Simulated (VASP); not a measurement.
OSZICAR of a VASP run on MnAs (NiAs type):

File OSZICAR:
```
       N       E                     dE             d eps       ncg     rms          rms(c)
DAV:   1     0.345388559589E+03    0.34539E+03   -0.19443E+04  5864   0.154E+03
DAV:   2    -0.100729944420E+02   -0.35546E+03   -0.34338E+03  5660   0.435E+02
DAV:   3    -0.303760844812E+02   -0.20303E+02   -0.19706E+02  6759   0.110E+02
DAV:   4    -0.308190142245E+02   -0.44293E+00   -0.44077E+00  6111   0.154E+01
DAV:   5    -0.308247005062E+02   -0.56863E-02   -0.56849E-02  6461   0.203E+00    0.186E+01
DAV:   6    -0.316021955147E+02   -0.77750E+00   -0.39246E+01  5874   0.649E+01    0.197E+01
DAV:   7    -0.281926769584E+02    0.34095E+01   -0.15571E+01  5725   0.444E+01    0.536E+00
DAV:   8    -0.282412370737E+02   -0.48560E-01   -0.93962E-01  5776   0.528E+00    0.279E+00
DAV:   9    -0.282249810934E+02    0.16256E-01   -0.12567E-01  5932   0.337E+00    0.947E-01
DAV:  10    -0.282261008711E+02   -0.11198E-02   -0.14059E-02  5934   0.957E-01    0.498E-01
DAV:  11    -0.282259491695E+02    0.15170E-03   -0.21182E-03  6169   0.444E-01    0.182E-01
DAV:  12    -0.282259703014E+02   -0.21132E-04   -0.42717E-04  6532   0.186E-01    0.535E-02
DAV:  13    -0.282259664524E+02    0.38490E-05   -0.43948E-05  5903   0.435E-02    0.162E-02
DAV:  14    -0.282259673896E+02   -0.93720E-06   -0.10753E-05  5910   0.210E-02    0.109E-02
DAV:  15    -0.282259660015E+02    0.13881E-05   -0.80310E-07  2938   0.864E-03    0.321E-03
DAV:  16    -0.282259654382E+02    0.56326E-06   -0.24804E-07  2860   0.375E-03
   1 F= -.26344470E+02 E0= -.26344510E+02  d E =-.263445E+02  mag=     5.2251
```

Question: Which electronic solver shows in the log?

Answer: It is blocked Davidson (ALGO = Normal, or the opening steps of other solvers). The INCAR had ALGO = Normal.

Question: How was spin treated?

Answer: Collinear spin (ISPIN = 2): the summary line carries one mag value, 5.23 μB in the cell.

Question: Can the final energy be trusted as converged?

Answer: The run converged. It stopped with EDIFF = 1E-6, NELM = 100, NSW = 40 and EDIFFG = -0.02 after 1 ionic step (PBE GGA, plane waves, VASP's PBE PAW potentials (set 64)).

The compound is MnAs in the NiAs type structure. It was relaxed first under an external pressure of 5 GPa, and this run keeps that pressure (PSTRESS = 50, in kbar). F and E0 in the summary line therefore include the pV term and are enthalpies; the energy without it is the last DAV value, -28.226 eV.
